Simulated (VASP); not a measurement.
Output of a VASP run:

OSZICAR:
```
       N       E                     dE             d eps       ncg     rms          rms(c)
DAV:   1     0.897095667137E+02    0.89710E+02   -0.86000E+03  1456   0.144E+03
DAV:   2    -0.138657279465E+01   -0.91096E+02   -0.89512E+02  1481   0.319E+02
DAV:   3    -0.848616048060E+01   -0.70996E+01   -0.70560E+01  1834   0.859E+01
DAV:   4    -0.866731714997E+01   -0.18116E+00   -0.18111E+00  1735   0.150E+01
DAV:   5    -0.867436048747E+01   -0.70433E-02   -0.70433E-02  1991   0.277E+00    0.333E+00
DAV:   6    -0.841268347593E+01    0.26168E+00   -0.26756E-01  1741   0.221E+00    0.183E+00
DAV:   7    -0.833368184243E+01    0.79002E-01   -0.23075E-01  1726   0.334E+00    0.429E-01
DAV:   8    -0.833335439908E+01    0.32744E-03   -0.13175E-02  1736   0.151E+00    0.160E-01
DAV:   9    -0.833337458854E+01   -0.20189E-04   -0.78375E-04  1864   0.418E-01    0.311E-02
DAV:  10    -0.833334443640E+01    0.30152E-04   -0.71615E-05  1661   0.542E-02    0.122E-02
DAV:  11    -0.833334519790E+01   -0.76149E-06   -0.77482E-06  1681   0.302E-02    0.438E-03
DAV:  12    -0.833334585498E+01   -0.65708E-06   -0.33399E-07  1659   0.843E-03    0.234E-03
DAV:  13    -0.833334650052E+01   -0.64555E-06   -0.18362E-07  1552   0.416E-03    0.342E-04
DAV:  14    -0.833334630226E+01    0.19827E-06   -0.72422E-09   848   0.770E-04    0.925E-05
DAV:  15    -0.833334629668E+01    0.55804E-08   -0.13230E-09   888   0.398E-04
   1 F= -.83333463E+01 E0= -.83333463E+01  d E =0.000000E+00
```

**OUTCAR**
```
------------------------ aborting loop because EDIFF is reached ----------------------------------------
  FORCE on cell =-STRESS in cart. coord.  units (eV):
  Direction    XX          YY          ZZ          XY          YZ          ZX
  --------------------------------------------------------------------------------------
  Total       -0.0213682     -0.0213682     -0.0213682      0.0000000      0.0000000      0.0000000
  in kB       -0.4470274     -0.4470274     -0.4470274      0.0000000      0.0000000      0.0000000
  external PRESSURE =      -0.4470274 kB  Pullay stress =       0.0000000 kB
  volume of cell :       76.59
      direct lattice vectors                 reciprocal lattice vectors
     0.000000000  3.370583412  3.370583412    -0.148342272  0.148342272  0.148342272
     3.370583412  0.000000000  3.370583412     0.148342272 -0.148342272  0.148342272
     3.370583412  3.370583412  0.000000000     0.148342272  0.148342272 -0.148342272
  FREE ENERGIE OF THE ION-ELECTRON SYSTEM (eV)
  ---------------------------------------------------
  free  energy   TOTEN  =        -8.3333462967 eV

  energy  without entropy=       -8.3333462967  energy(sigma->0) =       -8.33334630

 total charge

# of ion       s       p       d       tot
------------------------------------------
    1        0.181   0.127   0.019   0.327
    2        0.181   0.127   0.019   0.327
    3        1.131   1.444   9.924  12.499
--------------------------------------------------
tot          1.493   1.699   9.962  13.153
```
(Selected blocks of OUTCAR.)

File POSCAR:
```
Mg2Sn
1
    0.0000000000     3.3705834124     3.3705834124
    3.3705834124     0.0000000000     3.3705834124
    3.3705834124     3.3705834124     0.0000000000
Mg Sn
2 1
Direct
  0.2500000000   0.2500000000   0.2500000000
  0.7500000000   0.7500000000   0.7500000000
  0.0000000000   0.0000000000   0.0000000000
```

Q: Reconstruct the remaining input files.

A: One answer among several that fit: the input of the run itself, PBEsol GGA, plane waves, VASP's PBE PAW potentials (set 64).

### INCAR
```
SYSTEM = Mg2Sn
PREC = Accurate
ENCUT = 520
EDIFF = 1E-7
NELM = 100
ALGO = Normal
LREAL = .FALSE.
LASPH = .TRUE.
ISMEAR = -5
GGA = PS
LMAXMIX = 4
LWAVE = .FALSE.
LCHARG = .TRUE.
LORBIT = 11
NEDOS = 601
ISIF = 2
```

**KPOINTS**
```
Automatic mesh
0
Gamma
11 11 11
0 0 0
```

POTCAR, in this order: Mg Sn_d (PBE.64 set). Program: vasp_std.

For a metal the tetrahedron method with Blöchl corrections gives inexact stress and forces.

The compound is Mg2Sn in the antifluorite structure. It was relaxed first.
